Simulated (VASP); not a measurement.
Input of a VASP 6.6.1 run:

The input INCAR:

```
PREC = Accurate
ENCUT = 520
EDIFF = 1E-7
ISMEAR = 0
SIGMA = 0.05
LREAL = False
LASPH = True
NELM = 60
ALGO = Normal
ISIF = 2
LWAVE = False
LCHARG = True
GGA = PE
LVHAR = True
KPAR = 2
```

Contents of KPOINTS:

```
Automatic mesh
0
Gamma
  6 5 3
```

Contents of POSCAR:

```
AlInSbAs
1.0
    4.3459368256      0.0000000000      0.0000000000
    0.0000000000      6.1460828000      0.0000000000
    0.0000000000      0.0000000000      8.6923346679
Al Sb In As
2 2 2 2
Direct
    0.0000000000      0.0000000000      0.0000000000
    0.5000000000      0.5000000000      0.2534862225
    0.0000000000      0.2500000000      0.2534862225
    0.5000000000      0.7500000000      0.0000000000
    0.0000000000      0.0000000000      0.5069724449
    0.5000000000      0.5000000000      0.7534862225
    0.0000000000      0.2500000000      0.7534862225
    0.5000000000      0.7500000000      0.5069724449
```

Potentials or basis: VASP PAW PBE potentials, release 64 (Al, Sb, In_d, As).

Launch:

```bash
$ cat potpaw_PBE.64/Al/POTCAR potpaw_PBE.64/Sb/POTCAR potpaw_PBE.64/In_d/POTCAR potpaw_PBE.64/As/POTCAR > POTCAR
$ mpirun -np 2 vasp_std > vasp.out
```

Q: What does it give for the pressure?

A: 1.9 GPa.

Q: Predict the band gap on the k mesh.

A: 0.47 eV, direct.

Q: Predict the largest force.

A: 1.498 eV/Å.

Forces in eV/Å, atoms in the order of the input:
```
Al   0.000  0.631 -0.654
Al   0.000  0.667  0.768
Sb   0.000  0.549 -0.872
Sb   0.000  0.806  1.263
In   0.000 -0.667  0.732
In   0.000 -0.900 -1.072
As   0.000 -0.515  0.766
As   0.000 -0.571 -0.930
```

Caveat: spin-orbit coupling is left out, which moves the levels of the heavy elements. As with any semilocal functional, this PBE gap is likely too small.

The VASP run behind this (8 atoms in its input) took 2.6 min of wall time on 2 MPI ranks of AMD EPYC 7R13 (Zen 3). The host was shared, so the time is rough.
